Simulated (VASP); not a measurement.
OSZICAR of a VASP run for the elastic constants of AlB2 (AlB2 type), by finite distortions of the relaxed crystal (IBRION = 6, ISIF = 3):

OSZICAR:
```
...
       N       E                     dE             d eps       ncg     rms          rms(c)
DAV:   1    -0.183797050102E+02   -0.37673E-02   -0.21732E-01 12320   0.352E+00    0.364E-01
DAV:   2    -0.183769430564E+02    0.27620E-02   -0.43751E-03 10400   0.597E-01    0.198E-01
DAV:   3    -0.183759465391E+02    0.99652E-03   -0.29950E-03 12608   0.397E-01    0.233E-02
DAV:   4    -0.183759382634E+02    0.82757E-05   -0.15439E-04  9344   0.114E-01    0.815E-03
DAV:   5    -0.183759377505E+02    0.51289E-06   -0.28487E-06 12576   0.157E-02    0.197E-03
DAV:   6    -0.183759377402E+02    0.10272E-07   -0.51995E-08  7552   0.201E-03
   9 F= -.18375938E+02 E0= -.18375766E+02  d E =-.515634E-03
       N       E                     dE             d eps       ncg     rms          rms(c)
DAV:   1    -0.183798892055E+02   -0.39515E-02   -0.24180E-01 11664   0.384E+00    0.225E-01
DAV:   2    -0.183794202125E+02    0.46899E-03   -0.21054E-03  9152   0.465E-01    0.134E-01
DAV:   3    -0.183796640497E+02   -0.24384E-03   -0.13956E-03 11504   0.269E-01    0.109E-02
DAV:   4    -0.183797205486E+02   -0.56499E-04   -0.52933E-05  9064   0.726E-02    0.523E-03
DAV:   5    -0.183797675826E+02   -0.47034E-04   -0.37339E-06 12528   0.144E-02    0.444E-04
DAV:   6    -0.183797672166E+02    0.36603E-06   -0.14595E-07  7504   0.377E-03    0.184E-04
DAV:   7    -0.183797672289E+02   -0.12306E-07   -0.31266E-09  5784   0.515E-04
  10 F= -.18379767E+02 E0= -.18379619E+02  d E =-.443378E-03
       N       E                     dE             d eps       ncg     rms          rms(c)
DAV:   1    -0.183835378494E+02   -0.37706E-02   -0.30044E-01 11232   0.373E+00    0.341E-01
DAV:   2    -0.183810353226E+02    0.25025E-02   -0.27547E-03  9552   0.473E-01    0.195E-01
DAV:   3    -0.183797635224E+02    0.12718E-02   -0.21462E-03 11088   0.311E-01    0.795E-03
DAV:   4    -0.183797669165E+02   -0.33941E-05   -0.34150E-05  9160   0.622E-02    0.675E-03
DAV:   5    -0.183797671585E+02   -0.24205E-06   -0.25843E-07 12704   0.516E-03    0.677E-04
DAV:   6    -0.183797671529E+02    0.56053E-08   -0.26741E-09  6776   0.618E-04
  11 F= -.18379767E+02 E0= -.18379619E+02  d E =-.443359E-03
       N       E                     dE             d eps       ncg     rms          rms(c)
DAV:   1    -0.183813637277E+02   -0.15966E-02   -0.21106E-01 11424   0.311E+00    0.224E-01
DAV:   2    -0.183803246473E+02    0.10391E-02   -0.16737E-03  9160   0.379E-01    0.134E-01
DAV:   3    -0.183797578908E+02    0.56676E-03   -0.11519E-03 11408   0.226E-01    0.124E-02
DAV:   4    -0.183797689338E+02   -0.11043E-04   -0.26307E-05  9208   0.498E-02    0.185E-03
DAV:   5    -0.183797713883E+02   -0.24545E-05   -0.41823E-07 12192   0.556E-03    0.561E-04
DAV:   6    -0.183797715134E+02   -0.12515E-06   -0.14377E-08  6840   0.934E-04    0.231E-04
DAV:   7    -0.183797715586E+02   -0.45183E-07   -0.43918E-10  5384   0.221E-04
  12 F= -.18379772E+02 E0= -.18379635E+02  d E =-.410091E-03
       N       E                     dE             d eps       ncg     rms          rms(c)
DAV:   1    -0.183834818689E+02   -0.37104E-02   -0.32217E-01 11192   0.386E+00    0.341E-01
DAV:   2    -0.183810391754E+02    0.24427E-02   -0.32552E-03  9224   0.522E-01    0.195E-01
DAV:   3    -0.183797679059E+02    0.12713E-02   -0.21456E-03 11000   0.311E-01    0.778E-03
DAV:   4    -0.183797713851E+02   -0.34792E-05   -0.35157E-05  9024   0.626E-02    0.584E-03
DAV:   5    -0.183797715692E+02   -0.18406E-06   -0.23139E-07 12752   0.527E-03    0.141E-03
DAV:   6    -0.183797715748E+02   -0.56876E-08   -0.25185E-08  6992   0.128E-03
  13 F= -.18379772E+02 E0= -.18379635E+02  d E =-.410084E-03
       N       E                     dE             d eps       ncg     rms          rms(c)
DAV:   1    -0.183806091079E+02   -0.83754E-03   -0.15816E-01  7088   0.312E+00    0.148E-01
DAV:   2    -0.183801186253E+02    0.49048E-03   -0.16957E-03  6704   0.422E-01    0.937E-02
DAV:   3    -0.183796699390E+02    0.44869E-03   -0.66638E-04  7072   0.173E-01    0.625E-03
DAV:   4    -0.183796683613E+02    0.15777E-05   -0.14136E-05  5832   0.386E-02    0.290E-03
DAV:   5    -0.183796677488E+02    0.61245E-06   -0.13809E-06  7488   0.814E-03    0.408E-04
DAV:   6    -0.183796677815E+02   -0.32735E-07   -0.43556E-08  3824   0.211E-03
  14 F= -.18379668E+02 E0= -.18379624E+02  d E =-.131750E-03
       N       E                     dE             d eps       ncg     rms          rms(c)
DAV:   1    -0.183797026677E+02   -0.34919E-04   -0.70081E-02  4824   0.232E+00    0.622E-02
DAV:   2    -0.183796962962E+02    0.63715E-05   -0.10499E-03  7784   0.325E-01    0.383E-02
DAV:   3    -0.183796667572E+02    0.29539E-04   -0.13117E-04  5960   0.781E-02    0.723E-03
DAV:   4    -0.183796676335E+02   -0.87625E-06   -0.45810E-06  6168   0.209E-02    0.388E-03
DAV:   5    -0.183796678291E+02   -0.19558E-06   -0.12552E-07  6592   0.359E-03    0.290E-04
DAV:   6    -0.183796678272E+02    0.19016E-08   -0.78266E-09  3440   0.752E-04
  15 F= -.18379668E+02 E0= -.18379624E+02  d E =-.131753E-03
       N       E                     dE             d eps       ncg     rms          rms(c)
DAV:   1    -0.183792225490E+02    0.44528E-03   -0.58683E-02  2296   0.210E+00    0.554E-02
DAV:   2    -0.183792504098E+02   -0.27861E-04   -0.15790E-03  3344   0.388E-01    0.319E-02
DAV:   3    -0.183792189334E+02    0.31476E-04   -0.11284E-04  2720   0.787E-02    0.966E-03
DAV:   4    -0.183792169797E+02    0.19536E-05   -0.99293E-06  2768   0.285E-02    0.411E-03
DAV:   5    -0.183792157382E+02    0.12415E-05   -0.24555E-06  2896   0.105E-02    0.486E-04
DAV:   6    -0.183792157278E+02    0.10371E-07   -0.97781E-08  1768   0.296E-03
  16 F= -.18379216E+02 E0= -.18379172E+02  d E =-.130314E-03
       N       E                     dE             d eps       ncg     rms          rms(c)
DAV:   1    -0.183793310203E+02   -0.11528E-03   -0.13810E-01  2568   0.316E+00    0.941E-02
DAV:   2    -0.183792885335E+02    0.42487E-04   -0.36626E-03  2944   0.611E-01    0.518E-02
DAV:   3    -0.183792122815E+02    0.76252E-04   -0.45694E-04  2672   0.160E-01    0.119E-02
DAV:   4    -0.183792153362E+02   -0.30547E-05   -0.28376E-05  2440   0.516E-02    0.689E-03
DAV:   5    -0.183792157186E+02   -0.38244E-06   -0.22351E-07  3152   0.582E-03    0.488E-04
DAV:   6    -0.183792157230E+02   -0.43790E-08   -0.27579E-09  1680   0.541E-04
  17 F= -.18379216E+02 E0= -.18379172E+02  d E =-.130315E-03
       N       E                     dE             d eps       ncg     rms          rms(c)
DAV:   1    -0.183784895106E+02    0.72621E-03   -0.25632E-01  8328   0.457E+00    0.123E-01
DAV:   2    -0.183781806669E+02    0.30884E-03   -0.29147E-03 14400   0.546E-01    0.658E-02
DAV:   3    -0.183779898846E+02    0.19078E-03   -0.68358E-04 10480   0.193E-01    0.931E-03
DAV:   4    -0.183779875443E+02    0.23403E-05   -0.35773E-05 11520   0.577E-02    0.538E-03
DAV:   5    -0.183779848509E+02    0.26934E-05   -0.10475E-05 11512   0.230E-02    0.837E-04
DAV:   6    -0.183779848773E+02   -0.26436E-07   -0.51698E-07 10272   0.688E-03
  18 F= -.18377985E+02 E0= -.18377944E+02  d E =-.121665E-03
       N       E                     dE             d eps       ncg     rms          rms(c)
DAV:   1    -0.183802168957E+02   -0.22320E-02   -0.52538E-01  8264   0.644E+00    0.238E-01
DAV:   2    -0.183785449640E+02    0.16719E-02   -0.54086E-03 12336   0.698E-01    0.122E-01
DAV:   3    -0.183779792545E+02    0.56571E-03   -0.22125E-03 11432   0.346E-01    0.139E-02
DAV:   4    -0.183779849707E+02   -0.57163E-05   -0.84255E-05 10064   0.924E-02    0.771E-03
DAV:   5    -0.183779848676E+02    0.10316E-06   -0.83348E-07 13320   0.904E-03    0.952E-04
DAV:   6    -0.183779848653E+02    0.23317E-08   -0.18687E-08  7392   0.122E-03
  19 F= -.18377985E+02 E0= -.18377944E+02  d E =-.121658E-03
       N       E                     dE             d eps       ncg     rms          rms(c)
DAV:   1    -0.183805075709E+02   -0.25227E-02   -0.41962E-01  2928   0.599E+00    0.124E-01
DAV:   2    -0.183799140410E+02    0.59353E-03   -0.34563E-03  5024   0.587E-01    0.712E-02
DAV:   3    -0.183794115203E+02    0.50252E-03   -0.99297E-04  4016   0.223E-01    0.164E-02
DAV:   4    -0.183793546629E+02    0.56857E-04   -0.84821E-05  4264   0.798E-02    0.565E-03
DAV:   5    -0.183793320257E+02    0.22637E-04   -0.12291E-05  4816   0.268E-02    0.143E-03
DAV:   6    -0.183793323853E+02   -0.35960E-06   -0.60687E-07  3512   0.748E-03    0.364E-04
DAV:   7    -0.183793328127E+02   -0.42742E-06   -0.13014E-08  2288   0.987E-04    0.969E-05
DAV:   8    -0.183793330255E+02   -0.21276E-06   -0.13880E-09  1880   0.348E-04    0.330E-05
DAV:   9    -0.183793331311E+02   -0.10559E-06   -0.25420E-10  1816   0.146E-04    0.737E-06
DAV:  10    -0.183793331362E+02   -0.51484E-08   -0.43674E-11  1728   0.645E-05
  20 F= -.18379333E+02 E0= -.18379291E+02  d E =-.125947E-03
       N       E                     dE             d eps       ncg     rms          rms(c)
DAV:   1    -0.183805925878E+02   -0.12595E-02   -0.72589E-01  2928   0.751E+00    0.174E-01
DAV:   2    -0.183796604707E+02    0.93212E-03   -0.72410E-03  4424   0.823E-01    0.874E-02
DAV:   3    -0.183793279445E+02    0.33253E-03   -0.15934E-03  4048   0.287E-01    0.150E-02
DAV:   4    -0.183793328963E+02   -0.49518E-05   -0.77580E-05  3696   0.882E-02    0.670E-03
DAV:   5    -0.183793330898E+02   -0.19354E-06   -0.17395E-06  4664   0.110E-02    0.168E-03
DAV:   6    -0.183793331274E+02   -0.37555E-07   -0.34459E-08  2768   0.194E-03
  21 F= -.18379333E+02 E0= -.18379291E+02  d E =-.125948E-03
```

Question: Which electronic solver shows in the log?

Answer: It is blocked Davidson (ALGO = Normal, or the opening steps of other solvers). The INCAR had ALGO = Normal.

Question: Can the final energy be trusted as converged?

Answer: Electronically yes: the calculation finished and met its thresholds. But it is the energy of a distorted geometry, not of the relaxed crystal, which lies lower at -18.38011 eV. The run had EDIFF = 1E-7, NELM = 100 (PBEsol GGA, plane waves, VASP's PBE PAW potentials (set 64)).

The compound is AlB2 in the AlB2 type structure. It was relaxed first. The electron count is odd and the run is not spin-polarised, which forces a metal.
